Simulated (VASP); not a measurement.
Calculation: PBEsol GGA, VASP's PBE PAW potentials (set 64) (plane waves; VASP 6.6.1).

The input files of a VASP run:

File KPOINTS:
```
Automatic mesh
0
G
  14 14 14
0 0 0
```

File POSCAR:
```
NbC
1.0
  0.0000000000   2.2240795032   2.2240795032
  2.2240795032   0.0000000000   2.2240795032
  2.2240795032   2.2240795032   0.0000000000
Nb C
1 1
Direct
  0.0000000000   0.0000000000   0.0000000000
  0.5000000000   0.5000000000   0.5000000000
```

### INCAR
```
SYSTEM = NbC
PREC = Accurate; ENCUT = 620; LREAL = .FALSE.
LASPH = .TRUE.
EDIFF = 1E-6; NELM = 100; ALGO = Normal
LMAXMIX = 4
ISMEAR = 1; SIGMA = 0.1
GGA = PS
IBRION = 2; NSW = 40; ISIF = 3
EDIFFG = -0.02
LWAVE = .FALSE.; LCHARG = .FALSE.
```

POTCAR, in this order: Nb_sv C (PBE.64 set). Program: vasp_std.

**Question.** What will the output report for the number of irreducible k-points (NKPTS), largest plane-wave count, number of space-group operations, FFT grid (NGX, NGY, NGZ)?

**Answer.** 
The number of irreducible k-points (NKPTS) comes out as 104. The largest plane-wave count is 785. The number of space-group operations is 48 and the FFT grid (NGX, NGY, NGZ) is 28 × 28 × 28.

The compound is NbC in the rock salt structure. It was relaxed first. The electron count is odd and the run is not spin-polarised, which forces a metal.
